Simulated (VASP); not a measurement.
Output of a VASP run:

OSZICAR:
```
       N       E                     dE             d eps       ncg     rms          rms(c)
DAV:   1     0.182508818845E+03    0.18251E+03   -0.10407E+04  2192   0.148E+03
DAV:   2    -0.149795809961E+02   -0.19749E+03   -0.19011E+03  2684   0.536E+02
DAV:   3    -0.255676514098E+02   -0.10588E+02   -0.10205E+02  3023   0.106E+02
DAV:   4    -0.262520953558E+02   -0.68444E+00   -0.68077E+00  3403   0.252E+01
DAV:   5    -0.262751634768E+02   -0.23068E-01   -0.23061E-01  3244   0.367E+00    0.131E+01
DAV:   6    -0.230406918043E+02    0.32345E+01   -0.15569E+01  3565   0.397E+01    0.473E+00
DAV:   7    -0.228763082675E+02    0.16438E+00   -0.78661E-01  3446   0.976E+00    0.290E+00
DAV:   8    -0.228521854760E+02    0.24123E-01   -0.15949E-01  2987   0.428E+00    0.784E-01
DAV:   9    -0.228493106387E+02    0.28748E-02   -0.27301E-02  3040   0.169E+00    0.435E-01
DAV:  10    -0.228491652530E+02    0.14539E-03   -0.18606E-03  3402   0.486E-01    0.145E-01
DAV:  11    -0.228490930741E+02    0.72179E-04   -0.46800E-04  3066   0.222E-01    0.351E-02
DAV:  12    -0.228490928955E+02    0.17859E-06   -0.33938E-05  2834   0.610E-02    0.816E-03
DAV:  13    -0.228490923978E+02    0.49769E-06   -0.18552E-06  2097   0.172E-02
   1 F= -.22849092E+02 E0= -.22849262E+02  d E =-.228491E+02
```

File OUTCAR:
```
------------------------ aborting loop because EDIFF is reached ----------------------------------------
  FORCE on cell =-STRESS in cart. coord.  units (eV):
  Direction    XX          YY          ZZ          XY          YZ          ZX
  --------------------------------------------------------------------------------------
  Total       -0.0105422     -0.0105422     -0.0105422      0.0000000      0.0000000      0.0000000
  in kB       -0.8178046     -0.8178046     -0.8178046      0.0000000      0.0000000      0.0000000
  external PRESSURE =      -0.8178046 kB  Pullay stress =       0.0000000 kB
  volume of cell :       20.65
      direct lattice vectors                 reciprocal lattice vectors
     0.000000000  2.177643842  2.177643842    -0.229605958  0.229605958  0.229605958
     2.177643842  0.000000000  2.177643842     0.229605958 -0.229605958  0.229605958
     2.177643842  2.177643842  0.000000000     0.229605958  0.229605958 -0.229605958
  FREE ENERGIE OF THE ION-ELECTRON SYSTEM (eV)
  ---------------------------------------------------
  free  energy   TOTEN  =       -22.8490923978 eV

  energy  without entropy=      -22.8496007166  energy(sigma->0) =      -22.84926184

 reached required accuracy - stopping structural energy minimisation
```
(Selected blocks of OUTCAR.)

**POSCAR**
```
NbN
1
    0.0000000000     2.1776438423     2.1776438423
    2.1776438423     0.0000000000     2.1776438423
    2.1776438423     2.1776438423    -0.0000000000
Nb N
1 1
Direct
  1.0000000000   0.0000000000   0.0000000000
  0.5000000000   0.5000000000   0.5000000000
```

Question: Write an INCAR and KPOINTS that could have produced this output.

Answer: This is not unique; one that fits is the input of the run itself, LDA (Ceperley-Alder, Perdew-Zunger), plane waves, VASP's LDA PAW potentials (set 64).

**KPOINTS**
```
Automatic mesh
0
Gamma
13 13 13
0 0 0
```

**INCAR**
```
ALGO = Normal
EDIFF = 1E-6
EDIFFG = -0.01
ENCUT = 520
IBRION = 2
ISIF = 3
ISMEAR = 1
LASPH = T
LCHARG = F
LMAXMIX = 4
LREAL = F
LWAVE = F
NELM = 100
NSW = 60
PREC = Accurate
SIGMA = 0.1
SYSTEM = NbN
```

POTCAR, in this order: Nb_sv N (LDA.64 set). Program: vasp_std.

The compound is NbN in the rock salt structure, the cubic δ form, which competes with hexagonal ones. It was relaxed first. The start is the result of an earlier pass. VASP warned that the highest band is occupied, so more bands are needed.
